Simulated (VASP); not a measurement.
Output of a VASP run:

### OSZICAR
```
       N       E                     dE             d eps       ncg     rms          rms(c)
DAV:   1     0.579001841851E+03    0.57900E+03   -0.33120E+04   580   0.976E+02
DAV:   2     0.203804432207E+02   -0.55862E+03   -0.55196E+03   720   0.256E+02
DAV:   3    -0.197091133029E+02   -0.40090E+02   -0.39981E+02   654   0.716E+01
DAV:   4    -0.205819387442E+02   -0.87283E+00   -0.87230E+00   654   0.105E+01
DAV:   5    -0.205944291574E+02   -0.12490E-01   -0.12488E-01   678   0.146E+00    0.119E+01
DAV:   6    -0.192078149784E+02    0.13866E+01   -0.28978E+00   588   0.914E+00    0.104E+01
DAV:   7    -0.191231777188E+02    0.84637E-01   -0.16963E+00   596   0.452E+00    0.264E+00
DAV:   8    -0.190943360180E+02    0.28842E-01   -0.24510E-01   592   0.282E+00    0.142E+00
DAV:   9    -0.190954017826E+02   -0.10658E-02   -0.28983E-02   604   0.889E-01    0.288E-01
DAV:  10    -0.190945972149E+02    0.80457E-03   -0.62252E-03   604   0.498E-01    0.872E-02
DAV:  11    -0.190946424281E+02   -0.45213E-04   -0.46131E-04   622   0.895E-02    0.684E-02
DAV:  12    -0.190946994648E+02   -0.57037E-04   -0.92971E-05   622   0.415E-02    0.348E-02
DAV:  13    -0.190947071747E+02   -0.77098E-05   -0.33646E-05   598   0.340E-02    0.363E-02
DAV:  14    -0.190947070347E+02    0.13993E-06   -0.72282E-06   536   0.100E-02
   1 F= -.19094707E+02 E0= -.19094707E+02  d E =-.111377E-10
       N       E                     dE             ncg
       N       E                     dE             ncg
       N       E                     dE             ncg
       N       E                     dE             ncg
       N       E                     dE             ncg
       N       E                     dE             ncg
       N       E                     dE             ncg
       N       E                     dE             ncg
       N       E                     dE             ncg
       N       E                     dE             ncg
       N       E                     dE             ncg
```

OUTCAR:
```
------------------------ aborting loop because EDIFF is reached ----------------------------------------
  FORCE on cell =-STRESS in cart. coord.  units (eV):
  Direction    XX          YY          ZZ          XY          YZ          ZX
  --------------------------------------------------------------------------------------
  Total        2.0243175      2.0243181      1.6039237     -0.0000003     -0.0000000      0.0000000
  in kB        6.6974924      6.6974944      5.3066118     -0.0000009     -0.0000000      0.0000000
  external PRESSURE =       6.2338662 kB  Pullay stress =       0.0000000 kB
  volume of cell :      484.26
      direct lattice vectors                 reciprocal lattice vectors
     4.350523000  0.000000000  0.000000000     0.229857422  0.132708255  0.000000000
    -2.175262000  3.767664000  0.000000000     0.000000000  0.265416449  0.000000000
     0.000000000  0.000000000 29.543595000     0.000000000  0.000000000  0.033848284
  FREE ENERGIE OF THE ION-ELECTRON SYSTEM (eV)
  ---------------------------------------------------
  free  energy   TOTEN  =       -19.0947070347 eV

  energy  without entropy=      -19.0947070347  energy(sigma->0) =      -19.09470703
```
(Selected blocks of OUTCAR.)

### POSCAR
```
CdI2
1
    4.3505230000     0.0000000000     0.0000000000
   -2.1752620000     3.7676640000     0.0000000000
    0.0000000000     0.0000000000    29.5435950000
Cd I
4 8
Direct
  0.0000000000   0.0000000000   0.0000000000
  0.6666670000   0.3333330000   0.7499500000
  0.3333330000   0.6666670000   0.2500500000
  0.0000000000   0.0000000000   0.5000000000
  0.0000000000   0.0000000000   0.3091700000
  0.0000000000   0.0000000000   0.6908300000
  0.6666670000   0.3333330000   0.4411000000
  0.3333330000   0.6666670000   0.5589000000
  0.3333330000   0.6666670000   0.8091300000
  0.6666670000   0.3333330000   0.1908700000
  0.6666670000   0.3333330000   0.9411000000
  0.3333330000   0.6666670000   0.0589000000
```

Task: Reconstruct the remaining input files.

Result: One answer among several that fit: the input of the run itself, revPBE GGA, plane waves, VASP's PBE PAW potentials (set 64).

### KPOINTS_OPT
```
k-points along high-symmetry lines
6
Line-mode
Reciprocal
  0.000000   0.000000   0.000000 ! GAMMA
  0.500000   0.000000   0.000000 ! M

  0.500000   0.000000   0.000000 ! M
  0.333333   0.333333   0.000000 ! K

  0.333333   0.333333   0.000000 ! K
  0.000000   0.000000   0.000000 ! GAMMA

  0.000000   0.000000   0.000000 ! GAMMA
  0.000000   0.000000   0.500000 ! A

  0.000000   0.000000   0.500000 ! A
  0.500000   0.000000   0.500000 ! L

  0.500000   0.000000   0.500000 ! L
  0.333333   0.333333   0.500000 ! H

  0.333333   0.333333   0.500000 ! H
  0.000000   0.000000   0.500000 ! A

  0.500000   0.000000   0.500000 ! L
  0.500000   0.000000   0.000000 ! M

  0.333333   0.333333   0.500000 ! H
  0.333333   0.333333   0.000000 ! K
```

### KPOINTS
```
K-points
0
gamma
5 5 1
0 0 0
```

**INCAR**
```
! general
SYSTEM  = CdI2
PREC    = Accurate
ENCUT   = 300   ! plane-wave cut-off (eV)
LREAL   = .FALSE.   ! projection in real space or not
LASPH   = .TRUE.
NBANDS  = 58

! electronic loop
EDIFF   = 1E-6   ! SCF stop (eV)
NELM    = 100
ALGO    = Normal   ! blocked Davidson
LMAXMIX = 4   ! l cut-off of mixed one-centre charges

! smearing
ISMEAR  = -1
SIGMA   = 0.02

! functional
GGA     = RE

! ions
ISIF    = 2   ! forces and stress, cell fixed

! output
LWAVE   = .FALSE.
LCHARG  = .FALSE.
```

POTCAR, in this order: Cd I (PBE.64 set). Program: vasp_std.

At this cut-off the stress carries a Pulay error, which pulls relaxed volumes low.

The structure comes from a computed database's CdI2 entry; how it stands against other phases isn't given here. The cell was not relaxed at this level. The run is one of a series of settings (NBANDS = 58 against the base run), some of them coarse on purpose.
